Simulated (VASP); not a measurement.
## A VASP 6.6.1 single-point calculation on LaSb

INCAR

```
GGA = PS
EDIFF = 1E-7
NELM = 5
LASPH = .TRUE.
ENCUT = 520
LREAL = .FALSE.
PREC = Accurate
NBANDS = 15
SIGMA = 0.02
LWAVE = .FALSE.
NSW = 0
IBRION = -1
ISMEAR = -1
LCHARG = .FALSE.
ISIF = 2
```

KPOINTS

```
KPOINTS created by Atomic Simulation Environment
0
Gamma
6 6 6
0 0 0
```

POSCAR

```
La Sb
 1.0000000000000000
     0.0000000000000000    3.2813904468896595    3.2813904468896595
     3.2813904468896595    0.0000000000000000    3.2813904468896595
     3.2813904468896595    3.2813904468896595    0.0000000000000000
 La  Sb
   1   1
Cartesian
  0.0000000000000000  0.0000000000000000 -0.0000000000000000
  3.2813904468896595  3.2813904468896595  3.2813904468896595
```

The recommended PBE PAW datasets give the neutral cell 16 valence electrons.

Command

```
mpirun -np 1 vasp_std
```

OSZICAR

```
N       E                     dE             d eps       ncg     rms          rms(c)
DAV:   1     0.132852250699E+03    0.13285E+03   -0.54810E+03   480   0.126E+03
DAV:   2     0.166873645576E+01   -0.13118E+03   -0.12133E+03   624   0.188E+02
DAV:   3    -0.115348594894E+02   -0.13204E+02   -0.12907E+02   692   0.994E+01
DAV:   4    -0.124540252590E+02   -0.91917E+00   -0.91719E+00   883   0.207E+01
DAV:   5    -0.124713195499E+02   -0.17294E-01   -0.17286E-01   606   0.287E+00
   1 F= -.12471320E+02 E0= -.12471291E+02  d E =-.563977E-04
```

Standard output (part)

```
POSCAR found type information on POSCAR LaSb
 POSCAR found :  2 types and       2 ions
 LDA part: xc-table for (Slater+PW92), standard interpolation
 POSCAR, INCAR and KPOINTS ok, starting setup
 WAVECAR not read
 entering main loop
|     The electronic self-consistency was not achieved in the given           |
|     number of steps (NELM). The forces and other quantities evaluated       |
|     might not be reliable so examine the results carefully. If you find     |
|     spurious results, we suggest increasing NELM, if you were close to      |
|     convergence or switching to a different ALGO or adjusting the           |
|     density mixing parameters otherwise.                                    |
```

It didn't converge.

Q: What is wrong with this input?

A: Too few electronic steps. It didn't converge.

Run time: the VASP run behind this (2 atoms in its input) lasted 9 s of wall time on one MPI rank of Intel Xeon Platinum 8488C. The host was shared with other jobs, which can slow a run.
